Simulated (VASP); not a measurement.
Here is a VASP 6.6.1 calculation.

The input POSCAR:

```
SiH8N2F6
1.0
    0.0000000000      4.2000000000      4.2000000000
    4.2000000000      0.0000000000      4.2000000000
    4.2000000000      4.2000000000      0.0000000000
Si F N H
1 6 2 8
Direct
    0.0000000000      0.0000000000      0.0000000000
    0.7985000000      0.2015000000      0.2015000000
    0.2015000000      0.7985000000      0.7985000000
    0.2015000000      0.7985000000      0.2015000000
    0.7985000000      0.2015000000      0.7985000000
    0.2015000000      0.2015000000      0.7985000000
    0.7985000000      0.7985000000      0.2015000000
    0.2500000000      0.2500000000      0.2500000000
    0.7500000000      0.7500000000      0.7500000000
    0.1792000000      0.1792000000      0.1792000000
    0.8208000000      0.8208000000      0.8208000000
    0.4624000000      0.1792000000      0.1792000000
    0.5376000000      0.8208000000      0.8208000000
    0.1792000000      0.4624000000      0.1792000000
    0.8208000000      0.5376000000      0.8208000000
    0.1792000000      0.1792000000      0.4624000000
    0.8208000000      0.8208000000      0.5376000000
```

File INCAR.step1:

```
SYSTEM = SiH8N2F6
  ALGO = Fast
  EDIFF = 1E-8
  EDIFFG = -0.002
  ENCUT = 600
  IBRION = 2
  ISIF = 3
  ISMEAR = 0
  LASPH = .True.
  LCHARG = .False.
  LREAL = .False.
  LWAVE = .False.
  NELM = 100
  NSW = 40
  PREC = Accurate
  SIGMA = 0.05
```

File INCAR.step2:

```
SYSTEM = SiH8N2F6
  ALGO = Fast
  EDIFF = 1E-8
  ENCUT = 600
  IBRION = 8
  ISIF = 2
  ISMEAR = 0
  LASPH = .True.
  LCHARG = .False.
  LREAL = .False.
  LWAVE = .False.
  NELM = 100
  NSW = 1
  PREC = Accurate
  SIGMA = 0.05
```

The input KPOINTS:

```
k-points
0
Gamma
  3 3 3
  0 0 0
```

Potentials or basis: VASP PAW LDA potentials, release 64 (Si, F, N, H).

The run is started by

```bash
$ cat potpaw_LDA.64/Si/POTCAR potpaw_LDA.64/F/POTCAR potpaw_LDA.64/N/POTCAR potpaw_LDA.64/H/POTCAR > POTCAR
$ cp INCAR.step1 INCAR
$ mpirun -np 1 vasp_std > vasp.out
$ cp CONTCAR POSCAR
$ cp INCAR.step2 INCAR
$ mpirun -np 1 vasp_std > vasp.out
```

Q: Predict the highest phonon frequency at Γ, LO-TO splitting left out.

A: 3345 cm⁻¹.

Q: What does it give for the most unstable mode?

A: 343i cm⁻¹.

Q: What does it give for the relaxed cell?

A: a = 5.911 Å, b = 5.911 Å, c = 5.911 Å, α = 60.00°, β = 60.00°, γ = 60.00°.

Q: Predict the space group after relaxing (to 0.05 Å).

A: Fm-3m (No. 225).

Phonon frequencies in cm⁻¹ (negative: imaginary):
| q point | frequencies |
| --- | --- |
| (0.000, 0.000, 0.000) | -343 -343 -343 -313 -313 -313 -1 -1 -1 83 83 83 171 171 171 175 175 175 267 267 267 382 382 382 450 450 450 505 505 645 743 743 743 1335 1335 1335 1367 1367 1367 1553 1553 1629 1629 3268 3288 3333 3333 3333 3345 3345 3345 |

Caveat: the k mesh is coarse (spacing up to 0.43 Å⁻¹), so the values aren't converged; some modes are imaginary.

The LDA phonon run behind this needed 14 min (wall time) on one MPI rank of Intel Xeon Platinum 8488C (Sapphire Rapids). The host was shared with other jobs, which can slow a run.
